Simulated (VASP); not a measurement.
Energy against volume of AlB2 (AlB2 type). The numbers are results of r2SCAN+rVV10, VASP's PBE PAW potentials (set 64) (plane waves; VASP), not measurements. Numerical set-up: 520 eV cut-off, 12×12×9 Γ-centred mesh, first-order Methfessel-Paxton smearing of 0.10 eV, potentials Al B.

Shape and ions are relaxed at each volume.

```csv
V (Å³/atom),E (eV/atom)
7.910,-7.14003
8.163,-7.15591
8.415,-7.16092
8.668,-7.15643
```

Q: Fit these four points and predict the energy of the run at 8.920 Å³/atom.

A: A cubic in V^(−2/3), the third-order Birch-Murnaghan form, passes through the four points with V0 = 8.42 Å³/atom and B0 = 201 GPa, and gives -7.1436 eV/atom there. The run gave -7.1447 eV/atom, -1.1 meV/atom from the fit; all five points give B0 = 193 GPa.

The compound is AlB2 in the AlB2 type structure. It was relaxed first.
